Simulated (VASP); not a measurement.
VASP runs on MnAs (NiAs type) share one base input (PBE GGA, plane waves, VASP's PBE PAW potentials (set 64)) and change the settings named in each case.

INCAR:
```
SYSTEM = MnAs
PREC = Accurate
ENCUT = 400
EDIFF = 1E-6
NELM = 100
ALGO = Normal
LREAL = .FALSE.
LASPH = .TRUE.
ISMEAR = 1
SIGMA = 0.1
GGA = PE
LMAXMIX = 4
ISPIN = 2
MAGMOM = 3.6 3.6 0.0 0.0
LORBIT = 10
LWAVE = .FALSE.
LCHARG = .FALSE.
ISIF = 2
```

**KPOINTS**
```
Regular mesh
0
Gamma
  8 8 5
```

### POSCAR
```
MnAs
1
    1.8972000000    -3.2860460000     0.0000000000
    1.8972000000     3.2860460000     0.0000000000
    0.0000000000     0.0000000000     5.8140000000
Mn As
2 2
Direct
  0.0000000000   0.0000000000   0.5000000000
  0.0000000000   0.0000000000   0.0000000000
  0.3333330000   0.6666670000   0.2500000000
  0.6666670000   0.3333330000   0.7500000000
```

POTCAR, in this order: Mn_pv As (PBE.64 set). Program: vasp_std.

| change | E (eV/atom) | P (GPa) | moment (μB) | −TS (eV) | electronic steps |
|---|---|---|---|---|---|
| base run | -7.0175 | -6.67 | 6.84 | 0.0000 | 15 |
| EDIFF = 1E-2 | -7.0165 | 2.69 | 6.86 | 0.0002 | 10 |
| EDIFF = 1E-3 | -7.0175 | -6.59 | 6.84 | 0.0000 | 12 |
| EDIFF = 1E-4 | -7.0175 | -6.94 | 6.84 | 0.0000 | 13 |
| EDIFF = 1E-5 | -7.0175 | -6.67 | 6.84 | 0.0000 | 15 |
| EDIFF = 1E-8 | -7.0175 | -6.70 | 6.84 | 0.0000 | 20 |
 The moments were started parallel, and other spin orders were not tried in this run.

The compound is MnAs in the NiAs type structure. The cell was not relaxed at this level.
